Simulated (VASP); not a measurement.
A 63-atom supercell of BN (zinc blende) holds O on the N site with a neighbouring B vacancy in charge state +1. Its atoms are relaxed in PBE for each spin state, and HSE06 energies are then computed at those fixed positions, with the total moment held at 1 and at 3 μB. These are HSE06 screened hybrid, VASP's PBE PAW potentials (set 64) (plane waves; VASP) values and carry that method's errors. Run with PREC = Normal, LREAL = Auto, ISYM = 0, NELECT = 253.0, EDIFF = 1E-5, 400 eV cut-off, 1×1×1 Γ-centred mesh, Gaussian smearing of 0.050 eV, potentials B N O.

The cell is charged, with a uniform compensating background. The supercell is sampled at Γ alone, which is coarse: total energies, pressure and levels can be off, energies of defects by several tenths of an eV.

Question: Which spin state lies lower in this cell at Γ alone, and by how much?

Answer: The state with 1 μB lies lower, by 0.17 eV. That is within the error that sampling at Γ alone can bring, so the order isn't settled for the isolated defect.

The cell is a supercell with a defect, built from BN (zinc blende). The cell's shape and the atoms' positions come from PBE relaxations.
